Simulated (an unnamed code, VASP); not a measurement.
## Two plane-wave programs on MgBr2

```
Mg Br
1.0
     3.72400    0.00000    0.00000
    -1.86200    3.22508    0.00000
     0.00000    0.00000   32.00000
Mg Br
1 2
Direct
  0.00000 0.00000 0.50000
  0.33333 0.66667 0.55223
  0.33333 0.66667 0.44777
```

The cell was built by a generator and needn't be a form met in nature.

Alike in both runs: functional PBE; dispersion D3(BJ); k mesh 6 × 6 × 1; occupations gaussian, width 0.1 eV; no spin polarisation.

The unnamed code relaxed the structure, and its values are those at the end. VASP's run is a single point on that final structure, the one shown.

|  | VASP | unnamed code |
| --- | --- | --- |
| version | VASP 6.6.1 | unnamed code |
| potentials or method | VASP PAW PBE potentials, release 64 (Mg, Br) | scalar-relativistic, plane waves, PAW |
| plane-wave cutoff (eV) | 520 | 420 |
| valence electrons in the cell | 16 | 24 |

```csv
,VASP,unnamed code,unnamed code less VASP
gap on the k mesh at the Fermi level (eV),3.82,3.83,+0.011
least direct gap on the mesh (eV),3.82,3.83,+0.011
rms of the force components (eV/Å),0.007,0.000,-0.0068
```

The two sets of potentials don't hold the same shells in valence.

Expect the measured gap to be larger: semilocal functionals such as PBE lack the derivative discontinuity.
